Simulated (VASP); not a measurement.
Calculation: PBE GGA with D3 dispersion (zero damping), VASP's PBE PAW potentials (set 64) (plane waves; VASP 6.6.1).

A VASP calculation is set up with these files.

File KPOINTS:
```
k-points along high-symmetry lines
15
Line-mode
Reciprocal
  0.000000   0.000000   0.000000 ! GAMMA
  0.500000   0.000000   0.500000 ! X

  0.500000   0.000000   0.500000 ! X
  0.625000   0.250000   0.625000 ! U

  0.375000   0.375000   0.750000 ! K
  0.000000   0.000000   0.000000 ! GAMMA

  0.000000   0.000000   0.000000 ! GAMMA
  0.500000   0.500000   0.500000 ! L

  0.500000   0.500000   0.500000 ! L
  0.500000   0.250000   0.750000 ! W

  0.500000   0.250000   0.750000 ! W
  0.500000   0.000000   0.500000 ! X
```

**INCAR**
```
! general
SYSTEM  =  Al
PREC    =  Accurate
ENCUT   =  520
LREAL   =  .False.
LASPH   =  .True.
ICHARG  =  11

! electronic loop
EDIFF   =  1E-7
NELM    =  100
ALGO    =  Normal

! smearing
ISMEAR  =  0
SIGMA   =  0.05

! functional
GGA     =  PE
IVDW    =  11

! output
LWAVE   =  .False.
LCHARG  =  .False.
LORBIT  =  11
```

POSCAR:
```
Al
1.0
  0.0000000000   2.0017253396   2.0017253396
  2.0017253396   0.0000000000   2.0017253396
  2.0017253396   2.0017253396   0.0000000000
Al
1
Cartesian
  0.0000000000   0.0000000000   0.0000000000
```

POTCAR, in this order: Al (PBE.64 set). Program: vasp_std. Read from the step before: CHGCAR.

Output

File OSZICAR:
```
       N       E                     dE             d eps       ncg     rms          rms(c)
DAV:   1    -0.137602871448E+01   -0.13760E+01   -0.78929E+02   935   0.308E+02
DAV:   2    -0.337191050112E+01   -0.19959E+01   -0.19076E+01  1130   0.298E+01
DAV:   3    -0.339144870261E+01   -0.19538E-01   -0.19347E-01  1300   0.354E+00
DAV:   4    -0.339151439233E+01   -0.65690E-04   -0.65688E-04  1250   0.189E-01
DAV:   5    -0.339151468329E+01   -0.29096E-06   -0.29151E-06  1245   0.105E-02
DAV:   6    -0.339151468698E+01   -0.36902E-08   -0.36867E-08  1310   0.984E-04
   1 F= -.35592521E+01 E0= -.35583204E+01  d E =-.186338E-02
```

**OUTCAR**
```
 val. band max:        7.4155718696   @ k =   0.5000   0.2500   0.7500

 cond. band min:       7.4588265439   @ k =   0.3214   0.3214   0.6429



 k-point     1 :       0.0000    0.0000    0.0000
  band No.  band energies     occupation
      1      -3.0334      2.00000
      2      21.0741      0.00000
      3      21.0741      0.00000
      4      21.0741      0.00000
      5      22.7814      0.00000

 k-point     2 :       0.0357    0.0000    0.0357
  band No.  band energies     occupation
      1      -2.9863      2.00000
      2      20.5608      0.00000
      3      20.5608      0.00000
      4      20.7105      0.00000
      5      22.6647      0.00000

 k-point     3 :       0.0714    0.0000    0.0714
  band No.  band energies     occupation
      1      -2.8450      2.00000
      2      19.6897      0.00000
      3      19.6897      0.00000
      4      19.9138      0.00000
      5      22.3415      0.00000

 k-point     4 :       0.1071    0.0000    0.1071
  band No.  band energies     occupation
      1      -2.6099      2.00000
      2      18.8151      0.00000
      3      18.8151      0.00000
      4      19.0067      0.00000
      5      21.8735      0.00000

 k-point     5 :       0.1429    0.0000    0.1429
  band No.  band energies     occupation
      1      -2.2815      2.00000
      2      17.9953      0.00000
      3      17.9953      0.00000
      4      18.1119      0.00000
      5      21.3228      0.00000

 k-point     6 :       0.1786    0.0000    0.1786
  band No.  band energies     occupation
      1      -1.8603      2.00000
      2      17.2455      0.00000
      3      17.2455      0.00000
      4      17.2729      0.00000
      5      20.3293      0.00000

 k-point     7 :       0.2143    0.0000    0.2143
  band No.  band energies     occupation
      1      -1.3473      2.00000
      2      16.5076      0.00000
      3      16.5712      0.00000
      4      16.5712      0.00000
...
```

The density is held fixed in this step, so its total energy and stress have no physical meaning.

The crystal is Al in the fcc structure. It was relaxed first. Al is a metal: the band maximum and minimum printed above are only the highest filled and lowest empty levels among the k-points of this path, and the space between them is no band gap. The occupations too come from filling the path's points alone, so the Fermi level has to be taken from the self-consistent run on a full mesh.
